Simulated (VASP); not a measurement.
# Cd2O3 (P-3m1) in VASP: a series of runs

Runs on Cd2O3. Level: PBE. Tasks: single point, relaxation of cell and atoms.

All numbers are computed with VASP 6.6.1; they aren't measurements. Logs are shortened: lines on timing, memory, paths and dates and some standing lists are left out, and cuts for length are marked.

## 1. The structure

It takes space group P-3m1 (No. 164, trigonal). The conventional cell has a = 3.540 Å, b = 3.540 Å, c = 6.148 Å, α = 90.00°, β = 90.00°, γ = 120.00°. Cd (site symmetry 3m) is surrounded by 6 O at 2.19 to 2.46 Å. Around O (site symmetry -3m) lie 6 Cd at 2.46 Å. O (site symmetry 3m) has 3 Cd at 2.19 Å as nearest neighbours.

The cell was built by a generator and needn't be a form met in nature.

## 2. Single point, PBE

INCAR

```
ALGO     = Fast           # electronic algorithm
EDIFF    = 1E-6           # SCF threshold, eV
ENCUT    = 520            # plane-wave cutoff, eV
GGA      = PE             # functional
ISIF     = 2              # what is computed and relaxed
ISMEAR   = 0              # smearing method
LASPH    = True           # aspherical terms in the spheres
LCHARG   = True           # write CHGCAR
LELF     = True           # ELF
LREAL    = False          # projectors in reciprocal space
LVHAR    = True         
LWAVE    = False          # write WAVECAR
NBANDS   = 29             # bands
NELM     = 100            # most SCF steps
PREC     = Accurate       # precision mode
SIGMA    = 0.1            # smearing width, eV
```

KPOINTS

```
k-points
0
Gamma
  6 6 4
```

POSCAR

```
Cd2O3
1.0
    3.5403198951      0.0000000000      0.0000000000
   -1.7701599475      3.0660069667      0.0000000000
    0.0000000000      0.0000000000      6.1478834943
Cd O
2 3
Direct
    0.3333333333      0.6666666667      0.2230404550
    0.6666666667      0.3333333333      0.7769595450
    0.0000000000      0.0000000000      0.0000000000
    0.3333333333      0.6666666667      0.6491173261
    0.6666666667      0.3333333333      0.3508826739
```

Potentials or basis: VASP PAW PBE potentials, release 64 (Cd, O).

The run is started by

```console
> cat potpaw_PBE.64/Cd/POTCAR potpaw_PBE.64/O/POTCAR > POTCAR
> mpirun -np 1 vasp_std > vasp.out
```

OUTCAR:

```text
EDIFF = 1E-6
   ENCUT = 520
   GGA = PE
   ISIF = 2
   ISMEAR = 0
   LASPH = True
   LREAL = False
   NELM = 100
   PREC = Accurate

 ion  position               nearest neighbor table
   1  0.333  0.667  0.223-   5 2.19   5 2.19   5 2.19   3 2.46   3 2.46   3 2.46   4 2.62   2 3.42
                             2 3.42   2 3.42
   2  0.667  0.333  0.777-   4 2.19   4 2.19   4 2.19   3 2.46   3 2.46   3 2.46   5 2.62   1 3.42
                             1 3.42   1 3.42
   3  0.000  0.000  0.000-   1 2.46   2 2.46   1 2.46   2 2.46   2 2.46   1 2.46
   4  0.333  0.667  0.649-   2 2.19   2 2.19   2 2.19   1 2.62
   5  0.667  0.333  0.351-   1 2.19   1 2.19   1 2.19   2 2.62

  LATTYP: Found a hexagonal cell.
 ALAT       =     3.5403198951
 C/A-ratio  =     1.7365333293

  Lattice vectors:

 A1 = (   3.5403198951,   0.0000000000,   0.0000000000)
 A2 = (  -1.7701599475,   3.0660069667,   0.0000000000)
 A3 = (   0.0000000000,   0.0000000000,   6.1478834943)

Analysis of symmetry for initial positions (statically):
=====================================================================
 Subroutine PRICEL returns:
 Original cell was already a primitive cell.

 Routine SETGRP: Setting up the symmetry group for a
 hexagonal supercell.

 Subroutine GETGRP returns: Found 12 space group operations
 (whereof 12 operations were pure point group operations)
 out of a pool of 24 trial point group operations.

The static configuration has the point symmetry D_3d.

Analysis of symmetry for dynamics (positions and initial velocities):
=====================================================================
 Subroutine PRICEL returns:
 Original cell was already a primitive cell.

 Routine SETGRP: Setting up the symmetry group for a
 hexagonal supercell.

 Subroutine GETGRP returns: Found 12 space group operations
 (whereof 12 operations were pure point group operations)
 out of a pool of 24 trial point group operations.

The dynamic configuration has the point symmetry D_3d.

 Subroutine INISYM returns: Found 12 space group operations
 (whereof 12 operations are pure point group operations),
 and found     1 'primitive' translations

----------------------------------------------------------------------------------------

                                     Primitive cell

  volume of cell :      66.7331

  direct lattice vectors                    reciprocal lattice vectors
     3.540319895  0.000000000  0.000000000     0.282460351  0.163078560  0.000000000
[... 94 lines left out ...]
   NSW    =      0    number of steps for IOM
   IBRION =     -1    ionic relax: 0-MD 1-quasi-New 2-CG
   NFREE  =      0    steps in history (QN), initial steepest desc. (CG)
   ISIF   =      2    stress and relaxation
   ISYM   =      2    0-nonsym 1-usesym 2-fastsym
   POTIM  = 0.5000    time-step for ionic-motion
   TEBEG  =    0.0;   TEEND  =   0.0 temperature during run
   PSTRESS=    0.0 pullay stress
   NELECT =      42.0000    total number of electrons
   NUPDOWN=      -1.0000    fix difference up-down
   EMIN   =  10.00;   EMAX   =-10.00  energy-range for DOS
   EFERMI =   0.00;   METHOD = LEGACY
   ISMEAR =     0;   SIGMA  =   0.10  broadening in eV -4-tet -1-fermi 0-gaus
   EFERMI_NEDOS =   21; number of points for ismear=-14 and -15
   IALGO  =     68    algorithm
   IMIX   =      4    mixing-type and parameters
     AMIX     =   0.40;   BMIX     =  1.00
     AMIX_MAG =   1.60;   BMIX_MAG =  1.00
  volume/ion in A,a.u.               =      13.35        90.07
  Fermi-wavevector in a.u.,A,eV,Ry     =   1.402956  2.651203 26.780165  1.968287
  Thomas-Fermi vector in A             =   2.525666
   LORBIT       =      0    0 simple, 1 ext, 2 COOP (PROOUT), +10 PAW based schemes
   GGA     = PE    functional components
   LHFCALC =     F    Hartree Fock is set to
   AEXX    =    0.0000 exact exchange contribution
   IVDW    =     0    specifies the selected vdW correction
   LEPSILON=     F    determine dielectric tensor
   LRPA    =     F    only Hartree local field effects (RPA)
 non-spin polarized calculation
 RMM-DIIS sequential band-by-band and
 Gauss-broadening in eV      SIGMA  =   0.10
  energy-cutoff  :      520.00
  volume of cell :       66.73
 maximum number of plane-waves:      1829
 NGX is ok and might be reduce to    28
   NGX = 13   NGY = 13   NGZ = 23

 number of electron      42.0000008 magnetization

 Free energy of the ion-electron system (eV)
  ---------------------------------------------------
  ext. energy  EPLUGINS =         0.00000000
  ---------------------------------------------------
  free energy    TOTEN  =       -18.20124711 eV

  energy without entropy =      -18.15710365  energy(sigma->0) =      -18.17917538

 E-fermi :   0.6486     XC(G=0): -10.9723

 val. band max:        0.6479165558   @ k =   0.0000   0.0000   0.5000
 cond. band min:       0.6503076785   @ k =   0.1667   0.1667   0.5000
 fundamental gap:      0.0023911227
 Fermi energy:         0.6485692041

 k-point     1 :       0.0000    0.0000    0.0000
  band No.  band energies     occupation
      1     -16.6018      2.00000
      2     -15.5685      2.00000
      3     -15.5358      2.00000
      4      -6.4120      2.00000
      5      -6.4120      2.00000
      6      -6.2302      2.00000
[... 757 lines left out ...]
     28      10.9804      0.00000
     29      14.3476      0.00000

------------------------ aborting loop because EDIFF is reached ----------------------------------------

  FORCE on cell =-STRESS in cart. coord.  units (eV):
  Direction    XX          YY          ZZ          XY          YZ          ZX
  --------------------------------------------------------------------------------------
  -------------------------------------------------------------------------------------
  Total        0.7458138      0.7458138      0.4189563      0.0000000      0.0000000      0.0000000
  in kB       17.9060471     17.9060471     10.0586113      0.0000000      0.0000000      0.0000000
  external PRESSURE =      15.2902352 kB  Pullay stress =       0.0000000 kB

 VOLUME and BASIS-vectors are now :
 -----------------------------------------------------------------------------
  energy-cutoff  :      520.00
  volume of cell :       66.73
      direct lattice vectors                 reciprocal lattice vectors
     3.540319895  0.000000000  0.000000000     0.282460351  0.163078560  0.000000000
    -1.770159948  3.066006967  0.000000000     0.000000000  0.326157119  0.000000000
     0.000000000  0.000000000  6.147883494     0.000000000  0.000000000  0.162657604

 POSITION                                       TOTAL-FORCE (eV/Angst)
 -----------------------------------------------------------------------------------
     -0.00000      2.04400      1.37123        -0.000000      0.000000     -0.041184
      1.77016      1.02200      4.77666         0.000000      0.000000      0.041184
      0.00000      0.00000      0.00000        -0.000000      0.000000      0.000000
     -0.00000      2.04400      3.99070         0.000000     -0.000000     -0.075475
      1.77016      1.02200      2.15719         0.000000      0.000000      0.075475
 -----------------------------------------------------------------------------------
    total drift:                                0.000000     -0.000000      0.000000

  FREE ENERGIE OF THE ION-ELECTRON SYSTEM (eV)
  ---------------------------------------------------
  free  energy   TOTEN  =       -18.2012471105 eV

  energy  without entropy=      -18.1571036463  energy(sigma->0) =      -18.17917538
```

Wall time 35 s (1 thread of AMD EPYC 9R14 (Zen 4), shared host); peak memory 0.17 GiB.

What came out:

| Quantity | Value |
| --- | --- |
| Free energy | -18.2012 eV |
| Pressure | 1.5 GPa |
| Largest force | 0.075 eV/Å |
| Band gap on the k mesh | none (metal or under the smearing width) |

Forces on the atoms (eV/Å):
```
Cd   0.000  0.000 -0.041
Cd   0.000  0.000  0.041
O    0.000  0.000  0.000
O    0.000  0.000 -0.075
O    0.000  0.000  0.075
```

## 3. Relaxation of cell and atoms, PBE

This run uses another cell than the first one, of 13.51 Å³/atom, 1.012 times its volume.

INCAR

```
SYSTEM = Cd2O3
  ALGO = Fast
  EDIFF = 1E-7
  EDIFFG = -0.04
  ENCUT = 600
  GGA = PE
  IBRION = 2
  ISIF = 3
  ISMEAR = 0
  LASPH = .True.
  LCHARG = .False.
  LREAL = .False.
  LWAVE = .False.
  NELM = 100
  NSW = 90
  PREC = Accurate
  SIGMA = 0.1
```

KPOINTS

```
k-points
0
Gamma
  6 6 4
  0 0 0
```

POSCAR

```
Cd2O3
1.0
    4.0126776367      0.0000000000      0.0000000000
   -2.0063388183      3.4750807705      0.0000000000
    0.0000000000      0.0000000000      4.8449381967
Cd O
2 3
Direct
    0.3333333333      0.6666666667      0.1380000000
    0.6666666667      0.3333333333      0.8620000000
    0.0000000000      0.0000000000      0.0000000000
    0.3333333333      0.6666666667      0.6250000000
    0.6666666667      0.3333333333      0.3750000000
```

Potentials or basis: VASP PAW PBE potentials, release 64 (Cd, O).

The run is started by

```console
> cat potpaw_PBE.64/Cd/POTCAR potpaw_PBE.64/O/POTCAR > POTCAR
> mpirun -np 1 vasp_std > vasp.out
```

OUTCAR:

```text
SYSTEM = Cd2O3
   EDIFF = 1E-7
   EDIFFG = -0.04
   ENCUT = 600
   GGA = PE
   IBRION = 2
   ISIF = 3
   ISMEAR = 0
   LASPH = .True.
   LREAL = .False.
   NELM = 100
   NSW = 90
   PREC = Accurate

 ion  position               nearest neighbor table
   1  0.333  0.667  0.138-   4 2.36   3 2.41   3 2.41   3 2.41   4 2.49   5 2.59   5 2.59   5 2.59
                             2 2.67   2 2.67   2 2.67
   2  0.667  0.333  0.862-   5 2.36   3 2.41   3 2.41   3 2.41   5 2.49   4 2.59   4 2.59   4 2.59
                             1 2.67   1 2.67   1 2.67
   3  0.000  0.000  0.000-   1 2.41   2 2.41   1 2.41   2 2.41   2 2.41   1 2.41
   4  0.333  0.667  0.625-   1 2.36   1 2.49   2 2.59   2 2.59   2 2.59
   5  0.667  0.333  0.375-   2 2.36   2 2.49   1 2.59   1 2.59   1 2.59

  LATTYP: Found a hexagonal cell.
 ALAT       =     4.0126776367
 C/A-ratio  =     1.2074077799

[... 302 lines left out ...]

[... ionic steps 4 to 21 ...]

--------------------------------------- Ionic step       22  -------------------------------------------

 number of electron      41.9999989 magnetization

------------------------ aborting loop because EDIFF is reached ----------------------------------------
[... 73 lines left out ...]
--------------------------------------- Ionic step       24  -------------------------------------------

 number of electron      42.0000000 magnetization

 Free energy of the ion-electron system (eV)
  ---------------------------------------------------
  ext. energy  EPLUGINS =         0.00000000
  ---------------------------------------------------
  free energy    TOTEN  =       -18.19430811 eV

  energy without entropy =      -18.12798219  energy(sigma->0) =      -18.16114515

 E-fermi :   0.6173     XC(G=0): -10.9482

 val. band max:        0.6150518675   @ k =   0.1667   0.0000   0.5000
 cond. band min:       0.6207207769   @ k =   0.1667   0.0000   0.2500
 fundamental gap:      0.0056689094
 Fermi energy:         0.6172560172

 k-point     1 :       0.0000    0.0000    0.0000
  band No.  band energies     occupation
      1     -16.6087      2.00000
      2     -15.5540      2.00000
      3     -15.3809      2.00000
      4      -6.2921      2.00000
      5      -6.2921      2.00000
      6      -6.1729      2.00000
[... 693 lines left out ...]
  FREE ENERGIE OF THE ION-ELECTRON SYSTEM (eV)
  ---------------------------------------------------
  free  energy   TOTEN  =       -18.1943081086 eV

  energy  without entropy=      -18.1279821930  energy(sigma->0) =      -18.16114515

 reached required accuracy - stopping structural energy minimisation
```

OSZICAR:

```text
N       E                     dE             d eps       ncg     rms          rms(c)
DAV:   1     0.370269898956E+03    0.37027E+03   -0.25078E+04  1200   0.189E+03
DAV:   2     0.119588930345E+01   -0.36907E+03   -0.36307E+03  1438   0.450E+02
DAV:   3    -0.193921781810E+02   -0.20588E+02   -0.20238E+02  1285   0.109E+02
[... 303 lines left out ...]
RMM:   5    -0.181943064704E+02    0.37878E-04   -0.20732E-04  1200   0.968E-02    0.219E-02
RMM:   6    -0.181943076588E+02   -0.11884E-05   -0.38227E-05  1217   0.357E-02    0.118E-02
RMM:   7    -0.181943080671E+02   -0.40830E-06   -0.15468E-05  1200   0.239E-02    0.643E-03
RMM:   8    -0.181943080190E+02    0.48150E-07   -0.16147E-06  1110   0.841E-03    0.212E-03
RMM:   9    -0.181943081086E+02   -0.89600E-07   -0.93155E-07   953   0.539E-03
  24 F= -.18194308E+02 E0= -.18161145E+02  d E =-.543018E-02
```

Run time: 8.7 min. Hardware: 1 thread of AMD EPYC 9R14 (Zen 4), shared host; peak memory 0.19 GiB.

Results:

| Property | Result |
| --- | --- |
| Free energy | -18.1943 eV |
| Relaxed volume | 13.42 Å³/atom |
| Relaxed cell | a = 3.680 Å, b = 3.680 Å, c = 5.724 Å, α = 90.00°, β = 90.00°, γ = 120.00° |
| Space group after relaxing (to 0.05 Å) | P-3m1 (No. 164) |
| Energy gained by relaxing | 388.1 meV/atom |
| Ionic steps | 24 |
| Pressure after relaxing | 0.1 GPa |
| Largest force after relaxing | 0.024 eV/Å |
| Band gap on the k mesh | none (metal or under the smearing width) |

Forces in eV/Å, atoms in the order of the input:
```
Cd   0.000  0.000 -0.024
Cd   0.000  0.000  0.024
O    0.000  0.000  0.000
O    0.000  0.000 -0.007
O    0.000  0.000  0.007
```

Step by step:
| step | energy change (eV) | largest force (eV/Å) | pressure (GPa) | volume (Å³) |
| --- | --- | --- | --- | --- |
| 1 | 0.0000 | 3.1387 | 0.77 | 67.56 |
| 2 | -0.7486 | 1.4029 | -2.29 | 68.17 |
| 3 | -0.8885 | 2.2558 | -1.45 | 68.61 |
| 4 | -1.4167 | 1.5284 | -2.02 | 67.98 |
| 5 | -1.7331 | 0.7464 | -0.69 | 67.13 |
| 6 | -1.7411 | 0.8574 | -0.21 | 66.94 |
| 7 | -1.8362 | 0.1064 | -1.05 | 66.82 |
| 8 | -1.8420 | 0.1020 | -1.09 | 66.78 |
| 9 | -1.8479 | 0.1011 | 0.86 | 65.70 |
| 10 | -1.8479 | 0.0968 | 0.63 | 65.81 |
| 11 | -1.8536 | 0.1095 | 0.60 | 65.94 |
| 12 | -1.8681 | 0.1592 | 0.59 | 66.29 |
| 13 | -1.8843 | 0.2727 | 0.98 | 66.87 |
| 14 | -1.8899 | 0.2634 | 0.48 | 67.23 |
| 15 | -1.9003 | 0.2286 | -0.95 | 68.30 |
| 16 | -1.9015 | 0.2079 | -1.60 | 68.80 |
| 17 | -1.9085 | 0.1806 | -1.56 | 68.77 |
| 18 | -1.9235 | 0.1595 | -1.50 | 68.68 |
| 19 | -1.9132 | 0.2237 | -1.66 | 68.39 |
| 20 | -1.9270 | 0.1690 | -1.53 | 68.61 |
| 21 | -1.9343 | 0.1870 | -0.20 | 67.67 |
| 22 | -1.9350 | 0.1947 | 0.43 | 67.25 |
| 23 | -1.9381 | 0.1314 | 0.32 | 67.20 |
| 24 | -1.9404 | 0.0244 | 0.12 | 67.12 |

Final structure:
```
Cd O
1.0
     3.67984    0.00000    0.00000
    -1.83992    3.18684    0.00000
     0.00000    0.00000    5.72353
Cd O
2 3
Direct
  0.33333 0.66667 0.23274
  0.66667 0.33333 0.76726
  0.00000 0.00000 0.00000
  0.33333 0.66667 0.65626
  0.66667 0.33333 0.34374
```

(Continued in part 2 of 2.)
